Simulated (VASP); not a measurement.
Calculation: PBE GGA, VASP's PBE PAW potentials (set 64) (plane waves; VASP 6.6.1).

VASP ran on this input.

**KPOINTS**
```
K-points
0
Gamma
14 14 14
```

**INCAR**
```
# general
SYSTEM     = FeCo
PREC       = Accurate
ENCUT      = 400   # plane-wave cut-off (eV)
LREAL      = .False.   # projection in real space or not
LASPH      = .True.

# electronic loop
EDIFF      = 1E-7   # SCF stop (eV)
NELM       = 100
ALGO       = Normal   # blocked Davidson
LMAXMIX    = 4

# smearing
ISMEAR     = -5   # tetrahedra, Bloechl

# functional
GGA        = PE   # PBE
GGA_COMPAT = .False.

# spin
ISPIN      = 2

# output
LWAVE      = .False.
LCHARG     = .True.
LORBIT     = 10
```

### POSCAR
```
FeCo
5.678060
  0.5000000000   0.0000000000   0.0000000000
  0.0000000000   0.5000000000   0.0000000000
  0.0000000000   0.0000000000   0.5000000000
Fe Co
1 1
direct
  0.0000000000   0.0000000000   0.0000000000
  0.5000000000   0.5000000000   0.5000000000
```

POTCAR, in this order: Fe Co (PBE.64 set). Program: vasp_std. The INCAR's line for the spin-polarised start is left out here.

The run wrote:

### OSZICAR
```
       N       E                     dE             d eps       ncg     rms          rms(c)
DAV:   1     0.717767054095E+02    0.71777E+02   -0.68197E+03  7070   0.128E+03
DAV:   2    -0.153500877996E+02   -0.87127E+02   -0.80505E+02  6756   0.248E+02
DAV:   3    -0.172003957407E+02   -0.18503E+01   -0.18127E+01  7578   0.518E+01
DAV:   4    -0.172220042779E+02   -0.21609E-01   -0.21613E-01  8932   0.443E+00
DAV:   5    -0.172223280959E+02   -0.32382E-03   -0.32375E-03  7790   0.472E-01    0.154E+01
DAV:   6    -0.156207145606E+02    0.16016E+01   -0.14799E+01  6918   0.749E+01    0.828E+00
DAV:   7    -0.154367385490E+02    0.18398E+00   -0.12862E+00  7400   0.224E+01    0.534E+00
DAV:   8    -0.154732243789E+02   -0.36486E-01   -0.39387E-01  8822   0.169E+01    0.430E+00
DAV:   9    -0.154218723707E+02    0.51352E-01   -0.39237E-01  7910   0.155E+01    0.227E+00
DAV:  10    -0.154039967038E+02    0.17876E-01   -0.36149E-02 10220   0.529E+00    0.396E-01
DAV:  11    -0.154041995253E+02   -0.20282E-03   -0.40563E-03  8734   0.672E-01    0.235E-01
DAV:  12    -0.154040678784E+02    0.13165E-03   -0.74022E-04  9508   0.693E-01    0.542E-02
DAV:  13    -0.154040760520E+02   -0.81736E-05   -0.40542E-05  9232   0.704E-02    0.178E-02
DAV:  14    -0.154040739198E+02    0.21322E-05   -0.43906E-06  8794   0.296E-02    0.108E-02
DAV:  15    -0.154040718132E+02    0.21066E-05   -0.25378E-06  8026   0.297E-02    0.348E-03
DAV:  16    -0.154040719806E+02   -0.16736E-06   -0.83528E-08  3684   0.696E-03    0.872E-04
DAV:  17    -0.154040724713E+02   -0.49072E-06   -0.24102E-08  3570   0.195E-03    0.373E-04
DAV:  18    -0.154040726064E+02   -0.13515E-06   -0.62062E-09  3534   0.112E-03    0.255E-04
DAV:  19    -0.154040725705E+02    0.35913E-07   -0.14144E-09  3474   0.519E-04
   1 F= -.15404073E+02 E0= -.15404073E+02  d E =0.000000E+00  mag=     4.4902
```

OUTCAR:
```
------------------------ aborting loop because EDIFF is reached ----------------------------------------
  FORCE on cell =-STRESS in cart. coord.  units (eV):
  Direction    XX          YY          ZZ          XY          YZ          ZX
  --------------------------------------------------------------------------------------
  Total       -0.0144492     -0.0144492     -0.0144492      0.0000000     -0.0000000      0.0000000
  in kB       -1.0116818     -1.0116818     -1.0116818      0.0000000     -0.0000000      0.0000000
  external PRESSURE =      -1.0116818 kB  Pullay stress =       0.0000000 kB
  volume of cell :       22.88
      direct lattice vectors                 reciprocal lattice vectors
     2.839030000  0.000000000  0.000000000     0.352232981  0.000000000  0.000000000
     0.000000000  2.839030000  0.000000000     0.000000000  0.352232981  0.000000000
     0.000000000  0.000000000  2.839030000     0.000000000  0.000000000  0.352232981
  FREE ENERGIE OF THE ION-ELECTRON SYSTEM (eV)
  ---------------------------------------------------
  free  energy   TOTEN  =       -15.4040725705 eV

  energy  without entropy=      -15.4040725705  energy(sigma->0) =      -15.40407257

 total charge

# of ion       s       p       d       tot
------------------------------------------
    1        0.473   0.532   6.158   7.163
    2        0.487   0.513   7.242   8.242
--------------------------------------------------
tot          0.960   1.045  13.400  15.406

 magnetization (x)

# of ion       s       p       d       tot
------------------------------------------
    1       -0.001  -0.045   2.798   2.752
    2       -0.010  -0.056   1.824   1.758
--------------------------------------------------
tot         -0.011  -0.101   4.622   4.510
```
(Selected blocks of OUTCAR.)

### OUTCAR
```
 val. band max:        8.3040279671   @ k =   0.5000   0.2143   0.1429

 cond. band min:       7.9392339487   @ k =   0.5000   0.2857   0.0000


 Fermi energy:         8.2122540103

 spin component 1

 k-point     1 :       0.0000    0.0000    0.0000
  band No.  band energies     occupation
      1      -0.8876      1.00000
      2       2.7413      1.00000
      3       2.7413      1.00000
      4       5.0565      1.00000
      5       5.0565      1.00000
      6       5.0565      1.00000
      7       6.1598      1.00000
      8       6.1598      1.00000
      9       7.2680      1.00000
     10       7.2681      1.00000
     11       7.2681      1.00000
     12      17.2986      0.00000
     13      17.2986      0.00000
     14      17.2986      0.00000

 k-point     2 :       0.0714    0.0000    0.0000
  band No.  band energies     occupation
      1      -0.7832      1.00000
      2       2.7833      1.00000
      3       2.7848      1.00000
      4       5.0560      1.00000
      5       5.0560      1.00000
      6       5.0832      1.00000
      7       6.1177      1.00000
      8       6.1765      1.00000
      9       7.1890      1.00000
     10       7.1890      1.00000
     11       7.2395      1.00000
     12      16.5127      0.00000
     13      17.4892      0.00000
     14      17.4892      0.00000

 k-point     3 :       0.1429    0.0000    0.0000
  band No.  band energies     occupation
      1      -0.4746      1.00000
      2       2.9052      1.00000
      3       2.9077      1.00000
      4       5.0569      1.00000
      5       5.0569      1.00000
      6       5.1618      1.00000
      7       5.9931      1.00000
      8       6.2253      1.00000
      9       6.9726      1.00000
     10       6.9726      1.00000
     11       7.1554      1.00000
     12      14.8572      0.00000
     13      18.0385      0.00000
     14      18.0385      0.00000

...
```

The run has a spin-polarised start. For a metal the tetrahedron method with Blöchl corrections gives inexact stress and forces.

The structure comes from a computed database's FeCo entry (Pm-3m); how it stands against other phases isn't given here. The cell was not relaxed at this level.
